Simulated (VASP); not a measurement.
# PN: screened Coulomb integrals of an active space by constrained RPA

PN, molecule in box, 2 atoms in the cell. PBE, constrained RPA for the effective Coulomb interaction; PAW potentials N_GW, P_GW (PBE set).

| Bond length | Target states | Screened Coulomb integral, mean over all pairs of target states (eV) | Bare Coulomb integral, mean over all pairs (eV) | Time (s) |
|---|---|---|---|---|
| 1.342 Å, 0.90 times that of the relaxed molecule | HOMO to LUMO+1 | 8.10 | 11.10 | 51 |
| 1.491 Å, 1.00 times that of the relaxed molecule | HOMO to LUMO+1 | 7.95 | 11.08 | 48 |
| 1.714 Å, 1.15 times that of the relaxed molecule | HOMO-1 to LUMO+1 | 7.96 | 11.04 | 52 |
| 1.938 Å, 1.30 times that of the relaxed molecule | HOMO-1 to LUMO+1 | 7.59 | 10.80 | 52 |
| 2.236 Å, 1.50 times that of the relaxed molecule | HOMO-1 to LUMO+1 | 7.14 | 10.45 | 64 |
| 2.684 Å, 1.80 times that of the relaxed molecule | HOMO-1 to LUMO+1 | 6.70 | 10.04 | 72 |
| 3.280 Å, 2.20 times that of the relaxed molecule | HOMO-1 to LUMO+1 | 6.34 | 9.56 | 88 |

Limits: states of equal energy are mixed arbitrarily, so only means over all pairs are fixed, not single integrals; the molecule sits in a small periodic box, and no larger one was tried.

## Input of the first row

INCAR.step1:
```
SYSTEM = PN
ENCUT = 420 ; PREC = Accurate
ISMEAR = -1 ; SIGMA = 0.02
LASPH = .True. ; EDIFF = 1E-7
GGA = PE ; ALGO = Normal
NELM = 150 ; LWAVE = .True.
LCHARG = .False.
```

INCAR.step2, as INCAR.step1 but for:
```
- ALGO = Normal
- NELM = 150
+ ALGO = Exact
+ NELM = 1
+ NBANDS = 125
+ LOPTICS = .True.
```

INCAR.step3:
```
SYSTEM = PN
ENCUT = 420 ; PREC = Accurate
ISMEAR = -1 ; SIGMA = 0.02
LASPH = .True. ; GGA = PE
ALGO = CRPA ; NBANDS = 128
ENCUTGW = 90 ; PRECFOCK = Fast
LOCALIZED_BASIS = BLOCH ; LWAVE = .False.
LCHARG = .False. ; NCRPA_BANDS = 5 6 7
NTARGET_STATES = 5 6 7
```

KPOINTS:
```
k-points
0
Gamma
  1 1 1
```

POSCAR:
```
PN
1.0
    5.5000000000      0.0000000000      0.0000000000
    0.0000000000      5.5000000000      0.0000000000
    0.0000000000      0.0000000000      6.8400000000
N P
1 1
Direct
    0.5000000000      0.5000000000      0.4019167100
    0.5000000000      0.5000000000      0.5980832900
```

Commands (each step's output is kept before the next begins):
```
cat potpaw_PBE.64/N_GW/POTCAR potpaw_PBE.64/P_GW/POTCAR > POTCAR
cp INCAR.step1 INCAR
mpirun -np 4 vasp_std > vasp.out
cp INCAR.step2 INCAR
mpirun -np 4 vasp_std > vasp.out
cp INCAR.step3 INCAR
mpirun -np 4 vasp_std > vasp.out
```

VASP 6.6.1 took 51 s on 4 cores (Intel Xeon Platinum 8488C (Sapphire Rapids)), a shared host.
